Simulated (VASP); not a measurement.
# Pr2SbSe2 (P4/mmm) in VASP: notebook

Runs on Pr2SbSe2. Level: PBE. Tasks: relaxation of cell and atoms, single point.

Everything below comes from runs of VASP 6.6.1. Logs are shortened: lines on timing, memory, paths and dates and some standing lists are left out, and cuts for length are marked.

## (1) The cell of the first run

Symmetry: P4/mmm, No. 123, tetragonal system. Conventional cell: a = 4.549 Å, b = 4.549 Å, c = 7.257 Å, α = 90.00°, β = 90.00°, γ = 90.00°. Within 3.0 Å of Pr (site symmetry 4/mmm) lie 4 Se at 2.27 Å. Pr (site symmetry 4/mmm) has 4 Sb at 3.22 Å and 8 Se at 4.28 Å within 4.3 Å. Within 4.3 Å of Sb (site symmetry 4/mmm) lie 6 Pr at 3.22 to 3.63 Å and 8 Se at 4.28 Å. Se (site symmetry mmm) has 2 Pr at 2.27 Å within 3.0 Å.

The cell was generated, and may not be a known phase.

## (2) Relaxation of cell and atoms, PBE

Input file INCAR:

```
  ALGO = Normal
  EDIFF = 1E-7
  EDIFFG = -0.04
  ENCUT = 500
  GGA = PE
  GGA_COMPAT = False
  IBRION = 2
  ISIF = 3
  ISMEAR = 0
  LASPH = True
  LCHARG = False
  LMAXMIX = 6
  LREAL = False
  LWAVE = False
  NELM = 200
  NELMIN = 4
  NSW = 90
  PREC = Accurate
  SIGMA = 0.1
```

Input file KPOINTS:

```
k-points
0
Gamma
  4 4 4
```

Input file POSCAR:

```
Pr2SbSe2
1.0
    4.5487502200      0.0000000000      0.0000000000
    0.0000000000      4.5487502200      0.0000000000
    0.0000000000      0.0000000000      7.2574802800
Pr Sb Se
2 1 2
Direct
    0.5000000000      0.5000000000      0.0000000000
    0.0000000000      0.0000000000      0.5000000000
    0.5000000000      0.5000000000      0.5000000000
    0.0000000000      0.5000000000      0.0000000000
    0.5000000000      0.0000000000      0.0000000000
```

Potentials or basis: VASP PAW PBE potentials, release 64 (Pr_3, Sb, Se), 4f in core.

Started as:

```sh
cat potpaw_PBE.64/Pr_3/POTCAR potpaw_PBE.64/Sb/POTCAR potpaw_PBE.64/Se/POTCAR > POTCAR
mpirun -np 1 vasp_std > vasp.out
```

OUTCAR:

```text
EDIFF = 1E-7
   EDIFFG = -0.04
   ENCUT = 500
   GGA = PE
   IBRION = 2
   ISIF = 3
   ISMEAR = 0
   LASPH = True
   LREAL = False
   NELM = 200
   NELMIN = 4
   NSW = 90
   PREC = Accurate

 ion  position               nearest neighbor table
   1  0.500  0.500  0.000-   4 2.27   5 2.27   5 2.27   4 2.27   3 3.63   3 3.63
   2  0.000  0.000  0.500-   3 3.22   3 3.22   3 3.22   3 3.22
   3  0.500  0.500  0.500-   2 3.22   2 3.22   2 3.22   2 3.22   1 3.63   1 3.63
   4  0.000  0.500  0.000-   1 2.27   1 2.27
   5  0.500  0.000  0.000-   1 2.27   1 2.27

  LATTYP: Found a simple tetragonal cell.
 ALAT       =     4.5487502200
 C/A-ratio  =     1.5954888550

  Lattice vectors:

 A1 = (   4.5487502200,   0.0000000000,   0.0000000000)
 A2 = (   0.0000000000,   4.5487502200,   0.0000000000)
 A3 = (   0.0000000000,   0.0000000000,   7.2574802800)

Analysis of symmetry for initial positions (statically):
=====================================================================
 Subroutine PRICEL returns:
 Original cell was already a primitive cell.

 Routine SETGRP: Setting up the symmetry group for a
 simple tetragonal supercell.

 Subroutine GETGRP returns: Found 16 space group operations
 (whereof 16 operations were pure point group operations)
 out of a pool of 16 trial point group operations.

The static configuration has the point symmetry D_4h.

Analysis of symmetry for dynamics (positions and initial velocities):
=====================================================================
 Subroutine PRICEL returns:
 Original cell was already a primitive cell.

 Routine SETGRP: Setting up the symmetry group for a
 simple tetragonal supercell.

 Subroutine GETGRP returns: Found 16 space group operations
 (whereof 16 operations were pure point group operations)
 out of a pool of 16 trial point group operations.

The dynamic configuration has the point symmetry D_4h.

 Subroutine INISYM returns: Found 16 space group operations
 (whereof 16 operations are pure point group operations),
 and found     1 'primitive' translations

----------------------------------------------------------------------------------------

                                     Primitive cell

  volume of cell :     150.1655

  direct lattice vectors                    reciprocal lattice vectors
     4.548750220  0.000000000  0.000000000     0.219840605  0.000000000  0.000000000
     0.000000000  4.548750220  0.000000000     0.000000000  0.219840605  0.000000000
     0.000000000  0.000000000  7.257480280     0.000000000  0.000000000  0.137788869

  length of vectors
     4.548750220  4.548750220  7.257480280     0.219840605  0.219840605  0.137788869

  position of ions in fractional coordinates (direct lattice)
     0.500000000  0.500000000  0.000000000
     0.000000000  0.000000000  0.500000000
     0.500000000  0.500000000  0.500000000
     0.000000000  0.500000000  0.000000000
     0.500000000  0.000000000  0.000000000

  ion indices of the primitive-cell ions
   primitive index   ion index
                 1           1
                 2           2
                 3           3
                 4           4
                 5           5

----------------------------------------------------------------------------------------

 KPOINTS: k-points

Automatic generation of k-mesh.
 Grid dimensions read from file:
 generate k-points for:    4    4    4

 Generating k-lattice:

  Cartesian coordinates                     Fractional coordinates (reciprocal lattice)
     0.054960151  0.000000000  0.000000000     0.250000000  0.000000000  0.000000000
     0.000000000  0.054960151  0.000000000     0.000000000  0.250000000  0.000000000
     0.000000000  0.000000000  0.034447217     0.000000000  0.000000000  0.250000000

  Length of vectors
     0.054960151  0.054960151  0.034447217

  Shift w.r.t. Gamma in fractional coordinates (k-lattice)
     0.000000000  0.000000000  0.000000000

 Subroutine IBZKPT returns following result:
 ===========================================

 Found     18 irreducible k-points:

 Following reciprocal coordinates:
            Coordinates               Weight
  0.000000  0.000000  0.000000      1.000000
  0.250000  0.000000  0.000000      4.000000
  0.500000  0.000000  0.000000      2.000000
  0.250000  0.250000  0.000000      4.000000
  0.500000  0.250000  0.000000      4.000000
  0.500000  0.500000  0.000000      1.000000
[... 10 lines left out ...]
  0.500000  0.250000  0.500000      4.000000
  0.500000  0.500000  0.500000      1.000000
   k-points           NKPTS =     18   k-points in BZ     NKDIM =     18   number of bands    NBANDS=     23
   number of dos      NEDOS =    301   number of ions     NIONS =      5
   total plane-waves  NPLWV =  69984
   dimension x,y,z NGX =    36 NGY =   36 NGZ =   54
   dimension x,y,z NGXF=    72 NGYF=   72 NGZF=  108
   ions per type =               2   1   2
   NGX,Y,Z   is equivalent  to a cutoff of  13.16, 13.16, 12.37 a.u.
   NGXF,Y,Z  is equivalent  to a cutoff of  26.31, 26.31, 24.74 a.u.
 SYSTEM =  unknown system
   PREC   = accura    normal or accurate (medium, high low for compatibility)
   ISTART =      0    job   : 0-new  1-cont  2-samecut
   ICHARG =      2    charge: 1-file 2-atom 10-const
   ISPIN  =      1    spin polarized calculation?
   LNONCOLLINEAR =      F non collinear calculations
   LSORBIT =      F    spin-orbit coupling
   LASPH  =      T    aspherical Exc in radial PAW
   ENCUT  =  500.0 eV  36.75 Ry    6.06 a.u.   8.29  8.29 13.23*2*pi/ulx,y,z
   NELM   =    200;   NELMIN=  4; NELMDL= -5     # of ELM steps
   EDIFF  = 0.1E-06   stopping-criterion for ELM
   LREAL  =      F    real-space projection
   EDIFFG = -.4E-01   stopping-criterion for IOM
   NSW    =     90    number of steps for IOM
   IBRION =      2    ionic relax: 0-MD 1-quasi-New 2-CG
   NFREE  =      1    steps in history (QN), initial steepest desc. (CG)
   ISIF   =      3    stress and relaxation
   ISYM   =      2    0-nonsym 1-usesym 2-fastsym
   POTIM  = 0.5000    time-step for ionic-motion
   TEBEG  =    0.0;   TEEND  =   0.0 temperature during run
   PSTRESS=    0.0 pullay stress
   NELECT =      39.0000    total number of electrons
   NUPDOWN=      -1.0000    fix difference up-down
   EMIN   =  10.00;   EMAX   =-10.00  energy-range for DOS
   EFERMI =   0.00;   METHOD = LEGACY
   ISMEAR =     0;   SIGMA  =   0.10  broadening in eV -4-tet -1-fermi 0-gaus
   EFERMI_NEDOS =   21; number of points for ismear=-14 and -15
   IALGO  =     38    algorithm
   IMIX   =      4    mixing-type and parameters
     AMIX     =   0.40;   BMIX     =  1.00
     AMIX_MAG =   1.60;   BMIX_MAG =  1.00
  volume/ion in A,a.u.               =      30.03       202.67
  Fermi-wavevector in a.u.,A,eV,Ry     =   1.044495  1.973809 14.843544  1.090970
  Thomas-Fermi vector in A             =   2.179250
   LORBIT       =      0    0 simple, 1 ext, 2 COOP (PROOUT), +10 PAW based schemes
   GGA     = PE    functional components
   LHFCALC =     F    Hartree Fock is set to
   AEXX    =    0.0000 exact exchange contribution
   IVDW    =     0    specifies the selected vdW correction
   LEPSILON=     F    determine dielectric tensor
   LRPA    =     F    only Hartree local field effects (RPA)
 conjugate gradient relaxation of ions
 non-spin polarized calculation
 Gauss-broadening in eV      SIGMA  =   0.10
  energy-cutoff  :      500.00
  volume of cell :      150.17
 maximum number of plane-waves:      3848
 NGX is ok and might be reduce to    36
   NGX = 17   NGY = 17   NGZ = 27

--------------------------------------- Ionic step        1  -------------------------------------------

 number of electron      38.9999996 magnetization

 Free energy of the ion-electron system (eV)
  ---------------------------------------------------
  ext. energy  EPLUGINS =         0.00000000
  ---------------------------------------------------
  free energy    TOTEN  =       -16.73512226 eV

  energy without entropy =      -16.73136242  energy(sigma->0) =      -16.73324234

 E-fermi :   4.3548     XC(G=0):  -9.2422

 val. band max:        4.3088348795   @ k =   0.0000   0.0000   0.0000
 cond. band min:       4.3574873463   @ k =   0.0000   0.0000   0.0000
 fundamental gap:      0.0486524668
 Fermi energy:         4.3547679925

 k-point     1 :       0.0000    0.0000    0.0000
  band No.  band energies     occupation
      1     -33.2968      2.00000
      2     -31.7605      2.00000
      3     -15.4153      2.00000
      4     -15.2379      2.00000
      5     -15.2379      2.00000
      6     -15.0301      2.00000
[... 493 lines left out ...]
  energy  without entropy=      -16.7313624170  energy(sigma->0) =      -16.73324234

--------------------------------------- Ionic step        2  -------------------------------------------

 number of electron      39.0000000 magnetization

 E-fermi :  -0.0011     XC(G=0):  -6.8628

 val. band max:       -0.0103559626   @ k =   0.5000   0.5000   0.0000
 cond. band min:       0.0199868726   @ k =   0.2500   0.2500   0.0000
 fundamental gap:      0.0303428352
 Fermi energy:        -0.0010810026

 k-point     1 :       0.0000    0.0000    0.0000
  band No.  band energies     occupation
      1     -39.2861      2.00000
      2     -36.9275      2.00000
      3     -21.1119      2.00000
      4     -20.9848      2.00000
      5     -20.9848      2.00000
      6     -18.7826      2.00000
[... 528 lines left out ...]
  FREE ENERGIE OF THE ION-ELECTRON SYSTEM (eV)
  ---------------------------------------------------
  free  energy   TOTEN  =       -22.9280478125 eV

  energy  without entropy=      -22.9004019499  energy(sigma->0) =      -22.91422488

[... ionic steps 4 to 9 ...]

--------------------------------------- Ionic step       10  -------------------------------------------

 number of electron      38.9999992 magnetization

------------------------ aborting loop because EDIFF is reached ----------------------------------------

  FORCE on cell =-STRESS in cart. coord.  units (eV):
  Direction    XX          YY          ZZ          XY          YZ          ZX
  --------------------------------------------------------------------------------------
  -------------------------------------------------------------------------------------
  Total        1.3999092      1.3999092      0.0692562      0.0000000      0.0000000      0.0000000
  in kB       12.5531725     12.5531725      0.6210297      0.0000000      0.0000000      0.0000000
  external PRESSURE =       8.5757915 kB  Pullay stress =       0.0000000 kB
[... 63 lines left out ...]
  energy  without entropy=      -23.8169432558  energy(sigma->0) =      -23.82264004

--------------------------------------- Ionic step       12  -------------------------------------------

 number of electron      38.9999995 magnetization

 Free energy of the ion-electron system (eV)
  ---------------------------------------------------
  ext. energy  EPLUGINS =         0.00000000
  ---------------------------------------------------
  free energy    TOTEN  =       -23.83385057 eV

  energy without entropy =      -23.82265781  energy(sigma->0) =      -23.82825419

 E-fermi :   2.6289     XC(G=0):  -8.6342

 val. band max:        2.6132802151   @ k =   0.2500   0.0000   0.0000
 cond. band min:       2.6754667230   @ k =   0.5000   0.5000   0.5000
 fundamental gap:      0.0621865079
 Fermi energy:         2.6288890107

 k-point     1 :       0.0000    0.0000    0.0000
  band No.  band energies     occupation
      1     -35.9745      2.00000
      2     -32.6945      2.00000
      3     -17.7671      2.00000
      4     -17.6826      2.00000
      5     -17.6826      2.00000
      6     -14.9625      2.00000
[... 489 lines left out ...]
  FREE ENERGIE OF THE ION-ELECTRON SYSTEM (eV)
  ---------------------------------------------------
  free  energy   TOTEN  =       -23.8338505720 eV

  energy  without entropy=      -23.8226578065  energy(sigma->0) =      -23.82825419

 reached required accuracy - stopping structural energy minimisation
```

Wall time 5.1 min (1 thread of Intel Xeon 6975P-C (Granite Rapids), shared host); peak memory 0.3 GiB.

Results:

* Free energy: -23.8339 eV
* Relaxed volume: 36.28 Å³/atom
* Relaxed cell: a = 5.526 Å, b = 5.526 Å, c = 5.941 Å, α = 90.00°, β = 90.00°, γ = 90.00°
* Space group after relaxing (to 0.1 Å): P4/mmm (No. 123)
* Energy gained by relaxing: 1419.7 meV/atom
* Ionic steps: 12
* Pressure after relaxing: 0.1 GPa
* Band gap on the k mesh: zero (an odd number of electrons rules out a gap without spin polarisation)

Stress tensor (GPa, compression positive):
```
0.03 0.00 0.00
0.00 0.03 0.00
0.00 0.00 0.14
```

The path:
| step | energy change (eV) | largest force (eV/Å) | pressure (GPa) | volume (Å³) |
| --- | --- | --- | --- | --- |
| 1 | 0.0000 | 0.0000 | 29.87 | 150.17 |
| 2 | -3.2450 | 0.0000 | -7.19 | 293.06 |
| 3 | -6.1929 | 0.0000 | -2.24 | 212.09 |
| 4 | -6.1925 | 0.0000 | -2.00 | 210.76 |
| 5 | -6.6870 | 0.0000 | -1.57 | 197.94 |
| 6 | -6.0027 | 0.0000 | 8.14 | 158.55 |
| 7 | -6.9650 | 0.0000 | -0.70 | 188.45 |
| 8 | -7.0735 | 0.0000 | 1.44 | 175.97 |
| 9 | -7.0844 | 0.0000 | 0.70 | 179.52 |
| 10 | -7.0857 | 0.0000 | 0.86 | 178.67 |
| 11 | -7.0932 | 0.0000 | -0.41 | 183.25 |
| 12 | -7.0987 | 0.0000 | 0.07 | 181.42 |

Final structure:
```
CELL_PARAMETERS angstrom
5.52608 0.00000 0.00000
0.00000 5.52608 0.00000
0.00000 0.00000 5.94098
ATOMIC_POSITIONS crystal
Pr 0.50000 0.50000 0.00000
Pr 0.00000 0.00000 0.50000
Sb 0.50000 0.50000 0.50000
Se 0.00000 0.50000 0.00000
Se 0.50000 0.00000 0.00000
```

Levels at points of the mesh, in eV from the Fermi level:
```
           k point  band 15  band 16  band 17  band 18  band 19  band 20  band 21  band 22  band 23
(0.00, 0.00, 0.00)    -1.15    -0.48    -0.48     0.25     0.25     0.41     0.60     0.60     0.65
(0.50, 0.00, 0.00)    -2.10    -1.92    -1.60    -1.54    -0.15     0.73     1.00     1.24     1.98
(0.50, 0.50, 0.00)    -2.35    -2.35    -1.08    -1.08    -0.10     0.16     1.13     1.31     1.75
(0.00, 0.00, 0.50)    -1.89    -1.74    -1.12    -1.12    -0.24    -0.24     0.85     1.14     1.46
(0.50, 0.00, 0.50)    -2.06    -1.64    -1.64    -1.59    -0.70    -0.04     1.19     1.26     1.85
(0.50, 0.50, 0.50)    -3.00    -2.85    -1.93     0.05     0.58     0.58     0.89     1.03     1.25
```

Caveat: the volume moved by over 15 % at a fixed basis, so the end points are rough; spin-orbit coupling is left out, which moves the levels of the heavy elements; the 4f electrons are frozen in the core, so they carry no moment and show no levels; an odd number of electrons without spin polarisation forces a metal; a magnetic or distorted state may lie lower; the run has no spin polarisation. Spin polarisation is off, so any magnetic state and its effect on volume and gap are missing.

## (3) Single point, PBE

This run uses another cell than the first one, of 36.46 Å³/atom.

Input file INCAR:

```
PREC = Accurate
ENCUT = 500
EDIFF = 1E-6
ISMEAR = 0
SIGMA = 0.1
LREAL = F
LASPH = T
NELM = 200
ALGO = Normal
ISIF = 2
LWAVE = F
LCHARG = F
GGA = PE
NBANDS = 28
GGA_COMPAT = F
LMAXMIX = 6
```

Input file KPOINTS:

```
regular mesh
0
Gamma
  8 8 6
```

Changes to POSCAR since step 2:

```diff
@@ -2,5 +2,5 @@
 1.0
-    4.5487502200      0.0000000000      0.0000000000
-    0.0000000000      4.5487502200      0.0000000000
-    0.0000000000      0.0000000000      7.2574802800
+    5.5325262173      0.0000000000      0.0000000000
+    0.0000000000      5.5325262173      0.0000000000
+    0.0000000000      0.0000000000      5.9563853449
 Pr Sb Se
```

Potentials or basis: VASP PAW PBE potentials, release 64 (Pr_3, Sb, Se), 4f in core.

Started as:

```sh
cat potpaw_PBE.64/Pr_3/POTCAR potpaw_PBE.64/Sb/POTCAR potpaw_PBE.64/Se/POTCAR > POTCAR
mpirun -np 1 vasp_std > vasp.out
```

OUTCAR:

```text
PREC = Accurate
   ENCUT = 500
   EDIFF = 1E-6
   ISMEAR = 0
   LREAL = F
   LASPH = T
   NELM = 200
   ISIF = 2
   GGA = PE

 ion  position               nearest neighbor table
   1  0.500  0.500  0.000-   4 2.77   5 2.77   5 2.77   4 2.77   3 2.98   3 2.98
   2  0.000  0.000  0.500-
   3  0.500  0.500  0.500-   1 2.98   1 2.98
   4  0.000  0.500  0.000-   1 2.77   1 2.77
   5  0.500  0.000  0.000-   1 2.77   1 2.77

  LATTYP: Found a simple tetragonal cell.
 ALAT       =     5.5325262173
 C/A-ratio  =     1.0766122221

  Lattice vectors:

 A1 = (   5.5325262173,   0.0000000000,   0.0000000000)
 A2 = (   0.0000000000,   5.5325262173,   0.0000000000)
 A3 = (   0.0000000000,   0.0000000000,   5.9563853449)

Analysis of symmetry for initial positions (statically):
=====================================================================
 Subroutine PRICEL returns:
 Original cell was already a primitive cell.

 Routine SETGRP: Setting up the symmetry group for a
 simple tetragonal supercell.
[... 167 lines left out ...]
  ext. energy  EPLUGINS =         0.00000000
  ---------------------------------------------------
  free energy    TOTEN  =       -23.76807534 eV

  energy without entropy =      -23.74570850  energy(sigma->0) =      -23.75689192

 E-fermi :   2.5643     XC(G=0):  -8.6150

 val. band max:        2.5564519592   @ k =   0.2500   0.1250   0.1667
 cond. band min:       2.5657586548   @ k =   0.3750   0.2500   0.3333
 fundamental gap:      0.0093066956
 Fermi energy:         2.5643058978

 k-point     1 :       0.0000    0.0000    0.0000
  band No.  band energies     occupation
      1     -36.0144      2.00000
      2     -32.7257      2.00000
      3     -17.8081      2.00000
      4     -17.7222      2.00000
      5     -17.7222      2.00000
      6     -14.9917      2.00000
[... 733 lines left out ...]
     27       6.1001      0.00000
     28       6.6483      0.00000

 [... further k-points ...]
[... 5 lines left out ...]
  --------------------------------------------------------------------------------------
  -------------------------------------------------------------------------------------
  Total        0.0133414      0.0133414      0.0348531      0.0000000      0.0000000      0.0000000
  in kB        0.1172418      0.1172418      0.3062825      0.0000000      0.0000000      0.0000000
  external PRESSURE =       0.1802553 kB  Pullay stress =       0.0000000 kB

 VOLUME and BASIS-vectors are now :
 -----------------------------------------------------------------------------
  energy-cutoff  :      500.00
  volume of cell :      182.32
      direct lattice vectors                 reciprocal lattice vectors
     5.532526217  0.000000000  0.000000000     0.180749256  0.000000000  0.000000000
     0.000000000  5.532526217  0.000000000     0.000000000  0.180749256  0.000000000
     0.000000000  0.000000000  5.956385345     0.000000000  0.000000000  0.167887056

 POSITION                                       TOTAL-FORCE (eV/Angst)
 -----------------------------------------------------------------------------------
      2.76626      2.76626      0.00000         0.000000      0.000000      0.000000
      0.00000      0.00000      2.97819         0.000000      0.000000      0.000000
      2.76626      2.76626      2.97819         0.000000      0.000000      0.000000
      0.00000      2.76626      0.00000         0.000000      0.000000      0.000000
      2.76626      0.00000      0.00000         0.000000      0.000000      0.000000
 -----------------------------------------------------------------------------------
    total drift:                                0.000000      0.000000     -0.000000

  FREE ENERGIE OF THE ION-ELECTRON SYSTEM (eV)
  ---------------------------------------------------
  free  energy   TOTEN  =       -23.7680753385 eV

  energy  without entropy=      -23.7457084990  energy(sigma->0) =      -23.75689192
```

Wall time 2.1 min (1 thread of Intel Xeon 6975P-C (Granite Rapids), shared host); peak memory 0.45 GiB.

Results:

```yaml
Free_energy: -23.7681 eV
Pressure: 0.0 GPa
Band_gap_on_the_k_mesh: zero (an odd number of electrons rules out a gap without spin polarisation)
```

Caveat: spin-orbit coupling is left out, which moves the levels of the heavy elements; the 4f electrons are frozen in the core, so they carry no moment and show no levels; an odd number of electrons without spin polarisation forces a metal; a magnetic or distorted state may lie lower; the run has no spin polarisation.

(Continued in part 2 of 2.)

The gap in the log of VASP goes by the Fermi energy; the results here count the filled bands.